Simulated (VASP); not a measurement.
OSZICAR of a VASP run on Mo:

### OSZICAR
```
       N       E                     dE             d eps       ncg     rms          rms(c)
DAV:   1     0.425408819132E+03    0.42541E+03   -0.30198E+04  1326   0.110E+03
DAV:   2    -0.219854713519E+02   -0.44739E+03   -0.44119E+03  1111   0.402E+02
DAV:   3    -0.392527337972E+02   -0.17267E+02   -0.16883E+02  1368   0.596E+01
DAV:   4    -0.397090671330E+02   -0.45633E+00   -0.44723E+00  1220   0.804E+00
DAV:   5    -0.397333910494E+02   -0.24324E-01   -0.23998E-01  1364   0.136E+00    0.211E+01
DAV:   6    -0.396243309032E+02    0.10906E+00   -0.21674E+01  1300   0.198E+01    0.101E+01
DAV:   7    -0.464970226022E+02   -0.68727E+01   -0.10556E+02  1257   0.309E+01    0.180E+01
DAV:   8    -0.377289343014E+02    0.87681E+01   -0.59857E+01  1300   0.169E+01    0.232E+00
DAV:   9    -0.378417365257E+02   -0.11280E+00   -0.12736E+00  1243   0.352E+00    0.181E+00
DAV:  10    -0.378330248034E+02    0.87117E-02   -0.96173E-02  1193   0.141E+00    0.126E+00
DAV:  11    -0.378302342789E+02    0.27905E-02   -0.64748E-02  1251   0.138E+00    0.397E-01
DAV:  12    -0.378271681366E+02    0.30661E-02   -0.12451E-02  1192   0.671E-01    0.229E-01
DAV:  13    -0.378271048530E+02    0.63284E-04   -0.58449E-04  1240   0.117E-01    0.150E-01
DAV:  14    -0.378269336100E+02    0.17124E-03   -0.18044E-03  1242   0.248E-01    0.217E-02
DAV:  15    -0.378271332086E+02   -0.19960E-03   -0.31420E-04  1126   0.865E-02    0.603E-02
DAV:  16    -0.378272704366E+02   -0.13723E-03   -0.23960E-04  1113   0.799E-02    0.138E-02
DAV:  17    -0.378272970458E+02   -0.26609E-04   -0.21517E-05  1209   0.177E-02    0.343E-03
DAV:  18    -0.378273008074E+02   -0.37616E-05   -0.20064E-06   712   0.595E-03    0.253E-03
DAV:  19    -0.378273014117E+02   -0.60422E-06   -0.46590E-07   704   0.280E-03
   1 F= -.37827301E+02 E0= -.37744525E+02  d E =-.165552E+00
```

Task: Which electronic solver shows in the log?

Result: It is blocked Davidson (ALGO = Normal, or the opening steps of other solvers). The INCAR had ALGO = Normal.

Task: Can the final energy be trusted as converged?

Result: The calculation finished and met its thresholds. It stopped with EDIFF = 1E-6, NELM = 100 (PBE GGA, plane waves, VASP's PBE PAW potentials (set 64)).  The cell holds a wide vacuum, so values per volume refer to the whole cell.

The cell is a sheet with vacuum, built from a generated structure.
